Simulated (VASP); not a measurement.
OSZICAR of a VASP run on TiSe$_{2}$ (1T layered):

### OSZICAR
```
       N       E                     dE             d eps       ncg     rms          rms(c)
DAV:   1     0.207494079159E+03    0.20749E+03   -0.11657E+04  1600   0.148E+03
DAV:   2     0.545128386202E+01   -0.20204E+03   -0.20048E+03  1736   0.371E+02
DAV:   3    -0.148754425009E+02   -0.20327E+02   -0.19939E+02  2528   0.105E+02
DAV:   4    -0.154396160126E+02   -0.56417E+00   -0.56395E+00  2008   0.181E+01
DAV:   5    -0.154633691280E+02   -0.23753E-01   -0.23752E-01  2568   0.307E+00    0.125E+01
DAV:   6    -0.142527654334E+02    0.12106E+01   -0.49516E+01  2200   0.493E+01    0.120E+01
DAV:   7    -0.127514649111E+02    0.15013E+01   -0.33223E+01  2272   0.371E+01    0.504E+00
DAV:   8    -0.124756639409E+02    0.27580E+00   -0.41392E+00  1992   0.149E+01    0.199E+00
DAV:   9    -0.124331437311E+02    0.42520E-01   -0.34857E-01  1952   0.446E+00    0.533E-01
DAV:  10    -0.124331371997E+02    0.65314E-05   -0.37005E-02  2112   0.145E+00    0.235E-01
DAV:  11    -0.124335388817E+02   -0.40168E-03   -0.17511E-02  2168   0.865E-01    0.184E-01
DAV:  12    -0.124329174083E+02    0.62147E-03   -0.35668E-03  2184   0.398E-01    0.413E-02
DAV:  13    -0.124329169509E+02    0.45735E-06   -0.59128E-05  1912   0.605E-02    0.241E-02
DAV:  14    -0.124329073125E+02    0.96384E-05   -0.62026E-05  2368   0.485E-02    0.463E-03
DAV:  15    -0.124329074680E+02   -0.15553E-06   -0.19790E-06  1192   0.103E-02
   1 F= -.12432907E+02 E0= -.12432780E+02  d E =-.124329E+02
```

Q: Which electronic solver shows in the log?

A: It is blocked Davidson (ALGO = Normal, or the opening steps of other solvers). The INCAR had ALGO = Normal.

Q: Can the final energy be trusted as converged?

A: Self-consistency was reached. It stopped with EDIFF = 1E-6, NELM = 100, NSW = 60 and EDIFFG = -0.02 after 1 ionic step (optB86b-vdW, plane waves, VASP's PBE PAW potentials (set 64)).

The compound is TiSe2 in the 1T layered structure. It was relaxed first. The start is the result of an earlier pass.
